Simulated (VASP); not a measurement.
# WSeS in VASP: further runs, part 2 of 2

VASP 6.6.1. Earlier steps stand in the parts before.

## Step 5: Relaxation of cell and atoms, LDA

This run uses another cell than the first one, of 62.59 Å³/atom, 0.813 times its volume.

INCAR

```
PREC     = Accurate       # precision mode
ENCUT    = 600            # plane-wave cutoff, eV
EDIFF    = 1E-7           # SCF threshold, eV
ISMEAR   = 0              # smearing method
SIGMA    = 0.03           # smearing width, eV
LREAL    = F              # projectors in reciprocal space
LASPH    = T              # aspherical terms in the spheres
NELM     = 80             # most SCF steps
ALGO     = Normal         # electronic algorithm
ISIF     = 3              # what is computed and relaxed
LWAVE    = F              # write WAVECAR
LCHARG   = F              # write CHGCAR
IBRION   = 2              # ionic algorithm
NSW      = 90             # ionic steps
EDIFFG   = -0.005         # ionic threshold
LATTICE_CONSTRAINTS= .TRUE. .TRUE. .FALSE.
```

KPOINTS

```
regular mesh
0
Gamma
  12 12 1
```

POSCAR

```
WSeS                                    
1.0
    3.1889297400     -0.0000000000      0.0000000000
   -1.5944648700      2.7616941678      0.0000000000
    0.0000000000      0.0000000000     21.3211447300
  W               S               Se            
     1     1     1
Direct
     0.0000000000000000    0.0000000000000000    0.5027373379091616
     0.3333333300000021    0.6666666699999979    0.5743850990513363
     0.3333333300000021    0.6666666699999979    0.4228775630395022
```

Potentials or basis: VASP PAW LDA potentials, release 64 (W_sv, S, Se).

Command:

```bash
$ cat potpaw_LDA.64/W_sv/POTCAR potpaw_LDA.64/S/POTCAR potpaw_LDA.64/Se/POTCAR > POTCAR
$ mpirun -np 1 vasp_std > vasp.out
```

OUTCAR:

```text
PREC = Accurate
   ENCUT = 600
   EDIFF = 1E-7
   ISMEAR = 0
   LREAL = F
   LASPH = T
   NELM = 80
   ISIF = 3
   IBRION = 2
   NSW = 90
   EDIFFG = -0.005

 ion  position               nearest neighbor table
   1  0.000  0.000  0.503-   2 2.39   2 2.39   2 2.39   3 2.51   3 2.51   3 2.51
   2  0.333  0.667  0.574-   1 2.39   1 2.39   1 2.39
   3  0.333  0.667  0.423-   1 2.51   1 2.51   1 2.51

  LATTYP: Found a hexagonal cell.
 ALAT       =     3.1889297400
 C/A-ratio  =     6.6859876097

  Lattice vectors:

 A1 = (   3.1889297400,   0.0000000000,   0.0000000000)
 A2 = (  -1.5944648700,   2.7616941678,   0.0000000000)
 A3 = (   0.0000000000,   0.0000000000,  21.3211447300)

Analysis of symmetry for initial positions (statically):
=====================================================================
 Subroutine PRICEL returns:
 Original cell was already a primitive cell.

 Routine SETGRP: Setting up the symmetry group for a
 hexagonal supercell.

 Subroutine GETGRP returns: Found  6 space group operations
 (whereof  6 operations were pure point group operations)
 out of a pool of 24 trial point group operations.

The static configuration has the point symmetry C_3v.

Analysis of symmetry for dynamics (positions and initial velocities):
=====================================================================
 Subroutine PRICEL returns:
 Original cell was already a primitive cell.

 Routine SETGRP: Setting up the symmetry group for a
 hexagonal supercell.

 Subroutine GETGRP returns: Found  6 space group operations
 (whereof  6 operations were pure point group operations)
 out of a pool of 24 trial point group operations.

The dynamic configuration has the point symmetry C_3v.

 Subroutine INISYM returns: Found  6 space group operations
 (whereof  6 operations are pure point group operations),
 and found     1 'primitive' translations

----------------------------------------------------------------------------------------

                                     Primitive cell

  volume of cell :     187.7721

  direct lattice vectors                    reciprocal lattice vectors
     3.188929740  0.000000000  0.000000000     0.313584833  0.181048288  0.000000000
    -1.594464870  2.761694168  0.000000000     0.000000000  0.362096575  0.000000000
     0.000000000  0.000000000 21.321144730     0.000000000  0.000000000  0.046901797

  length of vectors
     3.188929740  3.188929742 21.321144730     0.362096575  0.362096575  0.046901797

  position of ions in fractional coordinates (direct lattice)
     0.000000000  0.000000000  0.502737338
     0.333333330  0.666666670  0.574385099
     0.333333330  0.666666670  0.422877563

  ion indices of the primitive-cell ions
   primitive index   ion index
                 1           1
                 2           2
                 3           3

----------------------------------------------------------------------------------------

 KPOINTS: regular mesh

Automatic generation of k-mesh.
 Grid dimensions read from file:
 generate k-points for:   12   12    1

 Generating k-lattice:

  Cartesian coordinates                     Fractional coordinates (reciprocal lattice)
     0.026132069  0.015087357  0.000000000     0.083333333  0.000000000  0.000000000
     0.000000000  0.030174715  0.000000000     0.000000000  0.083333333  0.000000000
     0.000000000  0.000000000  0.046901797     0.000000000  0.000000000  1.000000000

  Length of vectors
     0.030174715  0.030174715  0.046901797

  Shift w.r.t. Gamma in fractional coordinates (k-lattice)
     0.000000000  0.000000000  0.000000000

 Subroutine IBZKPT returns following result:
 ===========================================

 Found     19 irreducible k-points:

 Following reciprocal coordinates:
            Coordinates               Weight
  0.000000  0.000000  0.000000      1.000000
  0.083333  0.000000  0.000000      6.000000
  0.166667  0.000000  0.000000      6.000000
  0.250000  0.000000  0.000000      6.000000
  0.333333  0.000000  0.000000      6.000000
  0.416667  0.000000  0.000000      6.000000
[... 11 lines left out ...]
  0.333333  0.250000  0.000000     12.000000
  0.333333  0.333333  0.000000      2.000000
   k-points           NKPTS =     19   k-points in BZ     NKDIM =     19   number of bands    NBANDS=     17
   number of dos      NEDOS =    301   number of ions     NIONS =      3
   total plane-waves  NPLWV = 141120
   dimension x,y,z NGX =    28 NGY =   28 NGZ =  180
   dimension x,y,z NGXF=    56 NGYF=   56 NGZF=  360
   ions per type =               1   1   1
   NGX,Y,Z   is equivalent  to a cutoff of  14.60, 14.60, 14.04 a.u.
   NGXF,Y,Z  is equivalent  to a cutoff of  29.19, 29.19, 28.07 a.u.
 SYSTEM =  unknown system
   PREC   = accura    normal or accurate (medium, high low for compatibility)
   ISTART =      0    job   : 0-new  1-cont  2-samecut
   ICHARG =      2    charge: 1-file 2-atom 10-const
   ISPIN  =      1    spin polarized calculation?
   LNONCOLLINEAR =      F non collinear calculations
   LSORBIT =      F    spin-orbit coupling
   LASPH  =      T    aspherical Exc in radial PAW
   ENCUT  =  600.0 eV  44.10 Ry    6.64 a.u.   6.37  6.37 42.58*2*pi/ulx,y,z
   NELM   =     80;   NELMIN=  2; NELMDL= -5     # of ELM steps
   EDIFF  = 0.1E-06   stopping-criterion for ELM
   LREAL  =      F    real-space projection
   EDIFFG = -.5E-02   stopping-criterion for IOM
   NSW    =     90    number of steps for IOM
   IBRION =      2    ionic relax: 0-MD 1-quasi-New 2-CG
   NFREE  =      1    steps in history (QN), initial steepest desc. (CG)
   ISIF   =      3    stress and relaxation
   ISYM   =      2    0-nonsym 1-usesym 2-fastsym
   POTIM  = 0.5000    time-step for ionic-motion
   TEBEG  =    0.0;   TEEND  =   0.0 temperature during run
   PSTRESS=    0.0 pullay stress
   NELECT =      26.0000    total number of electrons
   NUPDOWN=      -1.0000    fix difference up-down
   EMIN   =  10.00;   EMAX   =-10.00  energy-range for DOS
   EFERMI =   0.00;   METHOD = LEGACY
   ISMEAR =     0;   SIGMA  =   0.03  broadening in eV -4-tet -1-fermi 0-gaus
   EFERMI_NEDOS =   21; number of points for ismear=-14 and -15
   IALGO  =     38    algorithm
   IMIX   =      4    mixing-type and parameters
     AMIX     =   0.40;   BMIX     =  1.00
     AMIX_MAG =   1.60;   BMIX_MAG =  1.00
  volume/ion in A,a.u.               =      62.59       422.38
  Fermi-wavevector in a.u.,A,eV,Ry     =   0.846946  1.600495  9.759692  0.717317
  Thomas-Fermi vector in A             =   1.962374
   LORBIT       =      0    0 simple, 1 ext, 2 COOP (PROOUT), +10 PAW based schemes
   GGA     = CA    functional components
   LHFCALC =     F    Hartree Fock is set to
   AEXX    =    0.0000 exact exchange contribution
   IVDW    =     0    specifies the selected vdW correction
   LEPSILON=     F    determine dielectric tensor
   LRPA    =     F    only Hartree local field effects (RPA)
 conjugate gradient relaxation of ions
 non-spin polarized calculation
 Gauss-broadening in eV      SIGMA  =   0.03
  energy-cutoff  :      600.00
  volume of cell :      187.77
 maximum number of plane-waves:      6307
 NGX is ok and might be reduce to    28
   NGX = 13   NGY = 13   NGZ = 85

--------------------------------------- Ionic step        1  -------------------------------------------

 number of electron      26.0000000 magnetization

 Free energy of the ion-electron system (eV)
  ---------------------------------------------------
  ext. energy  EPLUGINS =         0.00000000
  ---------------------------------------------------
  free energy    TOTEN  =       -25.11261043 eV

  energy without entropy =      -25.11261043  energy(sigma->0) =      -25.11261043

------------------------ aborting loop because EDIFF is reached ----------------------------------------

  FORCE on cell =-STRESS in cart. coord.  units (eV):
  Direction    XX          YY          ZZ          XY          YZ          ZX
  --------------------------------------------------------------------------------------
  -------------------------------------------------------------------------------------
  Total        0.0159093      0.0159093      0.0028205      0.0000000      0.0000000      0.0000000
  in kB        0.1357471      0.1357471      0.0240663      0.0000000      0.0000000      0.0000000
  external PRESSURE =       0.0985202 kB  Pullay stress =       0.0000000 kB
[... 59 lines left out ...]
  energy  without entropy=      -25.1126090334  energy(sigma->0) =      -25.11260903

--------------------------------------- Ionic step        3  -------------------------------------------

 number of electron      26.0000000 magnetization

 Free energy of the ion-electron system (eV)
  ---------------------------------------------------
  ext. energy  EPLUGINS =         0.00000000
  ---------------------------------------------------
  free energy    TOTEN  =       -25.11261266 eV

  energy without entropy =      -25.11261266  energy(sigma->0) =      -25.11261266

 E-fermi :  -1.7457     XC(G=0):  -3.8131

 val. band max:       -2.0626035912   @ k =   0.3333   0.3333   0.0000
 cond. band min:      -0.2365583451   @ k =   0.1667   0.1667   0.0000
 fundamental gap:      1.8260452460
 Fermi energy:        -1.7456765145

 k-point     1 :       0.0000    0.0000    0.0000
  band No.  band energies     occupation
      1     -75.4992      2.00000
      2     -40.0544      2.00000
      3     -39.8551      2.00000
      4     -39.8551      2.00000
      5     -17.0099      2.00000
      6     -15.3941      2.00000
[... 9 lines left out ...]
     16       1.3291      0.00000
     17       1.3291      0.00000
[... 388 lines left out ...]
  FREE ENERGIE OF THE ION-ELECTRON SYSTEM (eV)
  ---------------------------------------------------
  free  energy   TOTEN  =       -25.1126126618 eV

  energy  without entropy=      -25.1126126618  energy(sigma->0) =      -25.11261266

 reached required accuracy - stopping structural energy minimisation
```

Run time: 93 s. Hardware: 1 thread of Intel Xeon 6975P-C (Granite Rapids), shared host; peak memory 0.34 GiB.

Results:

```yaml
Free_energy: -25.1126 eV
Relaxed_volume: 62.60 Å³/atom
Relaxed_cell: a = 3.189 Å, b = 3.189 Å, c = 21.321 Å, α = 90.00°, β = 90.00°, γ = 120.00°
Space_group_after_relaxing_to_0.05_Å: P3m1 (No. 156)
Energy_gained_by_relaxing: 0.0 meV/atom
Ionic_steps: 3
Band_gap_on_the_k_mesh: 1.83 eV, indirect (least direct gap 1.88 eV)
```

Final structure:
```
CELL_PARAMETERS angstrom
3.18927 0.00000 0.00000
-1.59464 2.76199 0.00000
0.00000 0.00000 21.32114
ATOMIC_POSITIONS crystal
W 0.00000 0.00000 0.50274
S 0.33333 0.66667 0.57439
Se 0.33333 0.66667 0.42287
```

Levels at points of the mesh, in eV from the valence-band top:
| k point | band 9 | band 10 | band 11 | band 12 | band 13 | band 14 | band 15 | band 16 | band 17 |
| --- | --- | --- | --- | --- | --- | --- | --- | --- | --- |
| (0.00, 0.00, 0.00) | -2.69 | -2.31 | -1.21 | -1.21 | -0.16 | 3.10 | 3.10 | 3.39 | 3.39 |
| (0.50, 0.00, 0.00) | -4.32 | -3.24 | -2.15 | -0.90 | -0.87 | 2.84 | 3.12 | 3.96 | 4.80 |

Caveat: spin-orbit coupling is left out, which moves the levels of the heavy elements.

## Step 6: Relaxation of cell and atoms, PBE+D3(BJ)

INCAR

```
SYSTEM = WSeS
PREC = Accurate ; ENCUT = 600
EDIFF = 1E-6 ; ISMEAR = 0
SIGMA = 0.03 ; LREAL = .False.
LASPH = .True. ; NELM = 80
ALGO = Normal ; ISIF = 3
LWAVE = .False. ; LCHARG = .False.
GGA = PE ; IVDW = 12
IBRION = 2 ; NSW = 90
EDIFFG = -0.01 ; LATTICE_CONSTRAINTS = .TRUE. .TRUE. .FALSE.
```

KPOINTS

```
regular mesh
0
Gamma
  12 12 1
  0 0 0
```

POSCAR

```
WSeS
1.0
    3.5375667200      0.0000000000      0.0000000000
   -1.7687833600      3.0636226500      0.0000000000
    0.0000000000      0.0000000000     21.3211447300
W S Se
1 1 1
Direct
    0.0000000000      0.0000000000      0.5000000000
    0.3333333300      0.6666666700      0.5778838300
    0.3333333300      0.6666666700      0.4221161700
```

Potentials or basis: VASP PAW PBE potentials, release 64 (W_sv, S, Se).

Command:

```bash
$ cat potpaw_PBE.64/W_sv/POTCAR potpaw_PBE.64/S/POTCAR potpaw_PBE.64/Se/POTCAR > POTCAR
$ mpirun -np 1 vasp_std > vasp.out
```

Run time: 6.6 min. Hardware: 1 thread of Intel Xeon 6975P-C (Granite Rapids), shared host; peak memory 0.48 GiB.

Results (log left out):

| Quantity | Value |
| --- | --- |
| Free energy | -23.5829 eV |
| Relaxed volume | 63.93 Å³/atom |
| Relaxed cell | a = 3.223 Å, b = 3.223 Å, c = 21.321 Å, α = 90.00°, β = 90.00°, γ = 120.00° |
| Space group after relaxing (to 0.05 Å) | P3m1 (No. 156) |
| Energy gained by relaxing | 354.7 meV/atom |
| Ionic steps | 16 |
| Band gap on the k mesh | 1.79 eV, indirect (least direct gap 1.81 eV) |
| Dispersion energy per atom | -0.324 eV |

Forces in eV/Å, atoms in the order of the input:
```
W    0.000  0.000 -0.002
S    0.000  0.000  0.002
Se   0.000  0.000  0.000
```

Step by step:
```
step  energy change (eV)  largest force (eV/Å)  pressure (GPa)  volume (Å³)
   1              0.0000                2.6364           -5.53       231.07
   2             -0.2627                3.8655            9.72       169.38
   3             -1.0503                0.6341            0.10       194.20
   4             -1.0510                0.6243            0.29       193.49
   5             -1.0507                0.6675            0.48       192.77
   6             -1.0549                0.7017            0.15       192.31
   7             -1.0602                0.3337            0.28       192.51
   8             -1.0632                0.0084           -0.18       193.03
   9             -1.0632                0.0345           -0.12       192.96
  10             -1.0642                0.0598            0.01       191.78
  11             -1.0642                0.0574            0.02       191.81
  12             -1.0642                0.0536            0.01       191.87
  13             -1.0642                0.0336           -0.01       191.74
  14             -1.0642                0.0121            0.00       191.78
  15             -1.0642                0.0107            0.01       191.78
  16             -1.0642                0.0024           -0.01       191.79
```

Final structure:
```yaml
crystal:
  lattice:
    - [3.22284, 0.00000, 0.00000]
    - [-1.61142, 2.79106, 0.00000]
    - [0.00000, 0.00000, 21.32114]
  atoms:
    - { symbol: W, position: [0.00000, 0.00000, 0.50280] }
    - { symbol: S, position: [0.33333, 0.66667, 0.57511] }
    - { symbol: Se, position: [0.33333, 0.66667, 0.42209] }
```

Levels at points of the mesh, in eV from the valence-band top:
```tsv
k point	band 11	band 12	band 13	band 14	band 15	band 16
(0.00, 0.00, 0.00)	-1.21	-1.21	-0.16	2.97	2.97	3.22
(0.50, 0.00, 0.00)	-2.19	-0.96	-0.94	2.73	3.02	3.87
```

Caveat: the volume moved by over 15 % at a fixed basis, so the end points are rough; spin-orbit coupling is left out, which moves the levels of the heavy elements.
